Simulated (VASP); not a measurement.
Level of theory: PBE GGA, VASP's PBE PAW potentials (set 64) (plane waves; VASP).

VASP input:

**INCAR**
```
SYSTEM  =  GaCuSe2
PREC  =  Accurate; ENCUT  =  300; LREAL  =  .False.
LASPH  =  .True.
EDIFF  =  1E-6; NELM  =  100; ALGO  =  Normal
LMAXMIX  =  4
ISMEAR  =  -1; SIGMA  =  0.1
GGA  =  PE
ISIF  =  2
LWAVE  =  .False.; LCHARG  =  .False.
```

### KPOINTS
```
Automatic mesh
0
Gamma
3 3 3
0.5 0.5 0.5
```

**POSCAR**
```
GaCuSe2
1
   -2.8013700000     2.8013700000     5.5551700000
    2.8013700000    -2.8013700000     5.5551700000
    2.8013700000     2.8013700000    -5.5551700000
Ga Cu Se
2 2 4
Direct
  0.2487230000   0.7412490000   0.4899100000
  0.5065670000   0.5023060000   0.0154050000
  0.7550570000   0.2407840000   0.4959830000
 -0.0057030000  -0.0040240000  -0.0132190000
  0.1332580000   0.1286280000   0.5084160000
  0.8621440000   0.3801040000   0.9934700000
  0.6200230000   0.6235790000   0.5030570000
  0.3799320000   0.8873730000   0.0069770000
```

POTCAR, in this order: Ga_d Cu Se (PBE.64 set). Program: vasp_std.

Output

### OUTCAR
```
 ion  position               nearest neighbor table
   1  0.249  0.741  0.490-   7 2.35   6 2.41   5 2.44   8 2.44
   2  0.507  0.502  0.015-   6 2.37   7 2.39   5 2.41   8 2.51
   3  0.755  0.241  0.496-   8 2.35   5 2.40   6 2.42   7 2.45
   4  0.994  0.996  0.987-   7 2.41   8 2.42   6 2.46   5 2.49
   5  0.133  0.129  0.508-   3 2.40   2 2.41   1 2.44   4 2.49
   6  0.862  0.380  0.993-   2 2.37   1 2.41   3 2.42   4 2.46
   7  0.620  0.624  0.503-   1 2.35   2 2.39   4 2.41   3 2.45
   8  0.380  0.887  0.007-   3 2.35   4 2.42   1 2.44   2 2.51
  LATTYP: Found a body centered tetragonal cell.
 ALAT       =     5.6027400000
 C/A-ratio  =     1.9830190228
 Subroutine PRICEL returns:
 Original cell was already a primitive cell.
 Subroutine GETGRP returns: Found  1 space group operations
The static configuration has the point symmetry C_1 .
The dynamic configuration has the point symmetry C_1 .
 Subroutine INISYM returns: Found  1 space group operations
 Subroutine IBZKPT returns following result:
 Found     14 irreducible k-points:

 Following reciprocal coordinates:
            Coordinates               Weight
  0.166667  0.166667  0.166667      2.000000
 -0.166667  0.500000 -0.166667      2.000000
  0.166667  0.166667  0.500000      2.000000
  0.500000 -0.166667 -0.166667      2.000000
 -0.166667  0.166667  0.166667      2.000000
 -0.166667  0.166667 -0.166667      2.000000
  0.500000  0.500000  0.166667      2.000000
 -0.166667  0.166667  0.500000      2.000000
 -0.166667  0.500000  0.166667      2.000000
 -0.166667  0.500000  0.500000      2.000000
  0.500000 -0.166667  0.500000      2.000000
  0.500000 -0.166667  0.166667      2.000000
 -0.166667 -0.166667  0.166667      2.000000
  0.500000  0.500000  0.500000      1.000000
   k-points           NKPTS =     14   k-points in BZ     NKDIM =     14   number of bands    NBANDS=     43
   number of dos      NEDOS =    301   number of ions     NIONS =      8
   total plane-waves  NPLWV =  64000
   dimension x,y,z NGX =    40 NGY =   40 NGZ =   40
   dimension x,y,z NGXF=    80 NGYF=   80 NGZF=   80
   ions per type =               2   2   4
   PREC   = accura    normal or accurate (medium, high low for compatibility)
   ISTART =      0    job   : 0-new  1-cont  2-samecut
   ICHARG =      2    charge: 1-file 2-atom 10-const
   ISPIN  =      1    spin polarized calculation?
   LNONCOLLINEAR =      F non collinear calculations
   LSORBIT =      F    spin-orbit coupling
   INIWAV =      1    electr: 0-lowe 1-rand  2-diag
   ENCUT  =  300.0 eV  22.05 Ry    4.70 a.u.   9.64  9.64  9.64*2*pi/ulx,y,z
   NELM   =    100;   NELMIN=  2; NELMDL= -5     # of ELM steps
   EDIFF  = 0.1E-05   stopping-criterion for ELM
   LREAL  =      F    real-space projection
   NLSPLINE    = F    spline interpolate recip. space projectors
   LMAXMIX     =    4 max onsite mixed and CHGCAR
   VOSKOWN=      0    Vosko Wilk Nusair interpolation
   EDIFFG = 0.1E-04   stopping-criterion for IOM
   NSW    =      0    number of steps for IOM
   NBLOCK =      1;   KBLOCK =      1    inner block; outer block
   IBRION =     -1    ionic relax: 0-MD 1-quasi-New 2-CG
   NFREE  =      0    steps in history (QN), initial steepest desc. (CG)
   ISIF   =      2    stress and relaxation
   ISYM   =      2    0-nonsym 1-usesym 2-fastsym
   TEIN   =    0.0    initial temperature
   TEBEG  =    0.0;   TEEND  =   0.0 temperature during run
   SMASS  =  -3.00    Nose mass-parameter (am)
   PSTRESS=    0.0 pullay stress
   NELECT =      72.0000    total number of electrons
   EFERMI =   0.00;   METHOD = LEGACY
   ISMEAR =    -1;   SIGMA  =   0.10  broadening in eV -4-tet -1-fermi 0-gaus
   IALGO  =     38    algorithm
   LDIAG  =      T    sub-space diagonalisation (order eigenvalues)
   IMIX   =      4    mixing-type and parameters
     AMIX     =   0.40;   BMIX     =  1.00
...
```

File OSZICAR:
```
       N       E                     dE             d eps       ncg     rms          rms(c)
DAV:   1     0.580448739582E+03    0.58045E+03   -0.23072E+04  1223   0.156E+03
DAV:   2     0.609785160117E+02   -0.51947E+03   -0.50545E+03  1250   0.435E+02
DAV:   3    -0.268532311792E+02   -0.87832E+02   -0.85734E+02  1565   0.169E+02
DAV:   4    -0.322996719757E+02   -0.54464E+01   -0.53884E+01  1648   0.429E+01
DAV:   5    -0.324902673197E+02   -0.19060E+00   -0.19011E+00  1645   0.829E+00    0.117E+01
DAV:   6    -0.325239047316E+02   -0.33637E-01   -0.31296E+01  1688   0.819E+01    0.872E+00
DAV:   7    -0.308357023310E+02    0.16882E+01   -0.74388E+00  1552   0.629E+01    0.374E+00
DAV:   8    -0.310468378195E+02   -0.21114E+00   -0.35142E+00  1797   0.200E+01    0.297E+00
DAV:   9    -0.309356875872E+02    0.11115E+00   -0.98580E-01  1696   0.161E+01    0.476E-01
DAV:  10    -0.309383223253E+02   -0.26347E-02   -0.66477E-02  1736   0.452E+00    0.206E-01
DAV:  11    -0.309387636429E+02   -0.44132E-03   -0.81995E-03  1832   0.195E+00    0.131E-01
DAV:  12    -0.309392436273E+02   -0.47998E-03   -0.31898E-03  1808   0.751E-01    0.780E-02
DAV:  13    -0.309391461358E+02    0.97491E-04   -0.57628E-04  1704   0.479E-01    0.206E-02
DAV:  14    -0.309391639705E+02   -0.17835E-04   -0.16374E-04  1800   0.121E-01    0.114E-02
DAV:  15    -0.309391642529E+02   -0.28239E-06   -0.13545E-05  1760   0.708E-02    0.487E-03
DAV:  16    -0.309391641577E+02    0.95277E-07   -0.29542E-06  1088   0.303E-02
   1 F= -.30939164E+02 E0= -.30938937E+02  d E =-.454731E-03
```

### OUTCAR
```
------------------------ aborting loop because EDIFF is reached ----------------------------------------
  FORCE on cell =-STRESS in cart. coord.  units (eV):
  Direction    XX          YY          ZZ          XY          YZ          ZX
  --------------------------------------------------------------------------------------
  Total        3.0588048      3.1262397      2.7563729      0.0515681      1.4065784     -0.8079173
  in kB       28.1037359     28.7233149     25.3250469      0.4737986     12.9233832     -7.4229958
  external PRESSURE =      27.3840326 kB  Pullay stress =       0.0000000 kB
  volume of cell :      174.38
      direct lattice vectors                 reciprocal lattice vectors
    -2.801370000  2.801370000  5.555170000     0.000000000  0.178484099  0.090006246
     2.801370000 -2.801370000  5.555170000     0.178484099  0.000000000  0.090006246
     2.801370000  2.801370000 -5.555170000     0.178484099  0.178484099  0.000000000
 POSITION                                       TOTAL-FORCE (eV/Angst)
 -----------------------------------------------------------------------------------
      2.75217     -0.00733      2.77793         0.582959     -0.219132     -0.314817
      0.03122      0.05509      5.51888         0.373358     -0.647018      0.233211
     -0.05124      2.83010      2.77680         0.145725      0.067760      0.144649
      2.76904      2.75964      5.57457         0.168479      0.095802      0.026445
      1.41129      1.43723     -1.36952        -0.198903     -0.507063      0.039327
      1.43270      4.13345      1.38200        -0.643497      0.474941      0.134774
      1.41921      1.39929      4.11385        -0.220454      0.806925      0.318255
      1.44108     -1.40198      7.00134        -0.207667     -0.072214     -0.581844
 -----------------------------------------------------------------------------------
    total drift:                               -0.000024      0.000058      0.000854
  FREE ENERGIE OF THE ION-ELECTRON SYSTEM (eV)
  ---------------------------------------------------
  free  energy   TOTEN  =       -30.9391641577 eV

  energy  without entropy=      -30.9387094267  energy(sigma->0) =      -30.93893679
```
(Selected blocks of OUTCAR.)

At this cut-off the stress carries a Pulay error, which pulls relaxed volumes low.

The structure comes from a computed database's GaCuSe2 entry; how it stands against other phases isn't given here. The cell was not relaxed at this level, atoms are displaced from their ideal sites. The k-mesh is coarse (spacing up to 0.53 per Å, 2π included), so the numbers may not be converged in it.
